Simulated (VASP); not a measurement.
Consider the following.

```yaml
crystal:
  lattice:
    - [4.51286, 0.00000, 0.00000]
    - [-2.25643, 3.90825, 0.00000]
    - [0.00000, 0.00000, 7.73990]
  atoms:
    - { symbol: Sr, position: [0.00000, 0.00000, 0.00000] }
    - { symbol: Zn, position: [0.66667, 0.33333, 0.36615] }
    - { symbol: Zn, position: [0.33333, 0.66667, 0.63385] }
    - { symbol: Sb, position: [0.33333, 0.66667, 0.27203] }
    - { symbol: Sb, position: [0.66667, 0.33333, 0.72797] }
```
Cell charge +0.5.

The numbers are results of PBE GGA, VASP's PBE PAW potentials (set 64) (plane waves; VASP), not measurements. Numerical set-up: NELECT = 43.5, 400 eV cut-off, 7×7×4 Γ-centred mesh, Gaussian smearing of 0.050 eV, potentials Sr_sv Zn Sb.

The cell is charged, with a uniform compensating background.

Problem. Give the force on each atom (eV/Å).

Solution. 
| atom | Fx | Fy | Fz |
|---|---|---|---|
| Sr1 | 0.000 | 0.000 | 0.000 |
| Zn2 | 0.000 | 0.000 | 0.077 |
| Zn3 | 0.000 | 0.000 | -0.077 |
| Sb4 | 0.000 | 0.000 | 0.084 |
| Sb5 | 0.000 | 0.000 | -0.084 |

Problem. Give the stress tensor in GPa (positive for a compressed cell).

Solution. 
```
-3.81   0.00   0.00
 0.00  -3.81   0.00
 0.00   0.00  -3.30
```
The pressure is its mean diagonal, -3.64 GPa.

The structure comes from a computed database's SrZn2Sb2 entry (P-3m1); how it stands against other phases isn't given here. The cell was not relaxed at this level. The run is one of a series of settings (ISMEAR = 0, NELECT = 43.5, SIGMA = 0.05 against the base run), some of them coarse on purpose.
